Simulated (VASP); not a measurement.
Set up this calculation in VASP 6.6.1, as the native input.

| Quantity | Value |
| --- | --- |
| Task | single point |
| Functional | LDA |
| Potentials or basis | VASP PAW LDA potentials, release 64 (Y_sv, P) |
| Cutoff | 520 eV |
| k mesh | 5 × 5 × 5, shifted |
| Occupations | fermi-dirac, width 0.1 eV |
| Spin | no spin polarisation |
| Dipole correction | no |
| Further INCAR settings | ALGO = Fast; EDIFF = 1e-06; NBANDS = 18 |

The structure of YP2 lies in POSCAR:

```
YP2
1.0
   -0.0703283300      4.2524506800      0.1529215500
    4.3696882300     -0.0703283300     -0.0214108000
    2.1676964100      1.9623853800     -3.6876422500
Y P
1 2
Direct
    0.9633370000      0.9845010000      0.0060650000
    0.4152750000      0.4206720000      0.2248470000
    0.6425410000      0.6206880000      0.7539760000
```

The cell was built by a generator and needn't be a form met in nature.

These files were run (other wordings do the same):

INCAR

```
SYSTEM = YP2
  PREC = Accurate
  ENCUT = 520
  EDIFF = 1E-6
  ISMEAR = -1
  SIGMA = 0.1
  LREAL = .False.
  LASPH = .True.
  NELM = 100
  ALGO = Fast
  ISIF = 2
  LWAVE = .False.
  LCHARG = .False.
  GGA = CA
  NBANDS = 18
```

KPOINTS

```
Automatic mesh
0
Gamma
  5 5 5
  0 0.5 0
```

Potentials or basis: VASP PAW LDA potentials, release 64 (Y_sv, P).

Run with:

```console
$ cat potpaw_LDA.64/Y_sv/POTCAR potpaw_LDA.64/P/POTCAR > POTCAR
$ mpirun -np 1 vasp_std > vasp.out
```

Results of the run:

```yaml
Pressure: 3.9 GPa
Largest_force: 10.928 eV/Å
Band_gap_on_the_k_mesh: none (metal or under the smearing width)
```

Caveat: forces of over 1 eV/Å show positions far from the minimum, so gaps and moduli don't describe the material at rest.

It took 2.3 min on 1 thread of AMD EPYC 7R13 Processor (Zen 3), with other jobs on the host, peak memory 0.2 GiB.
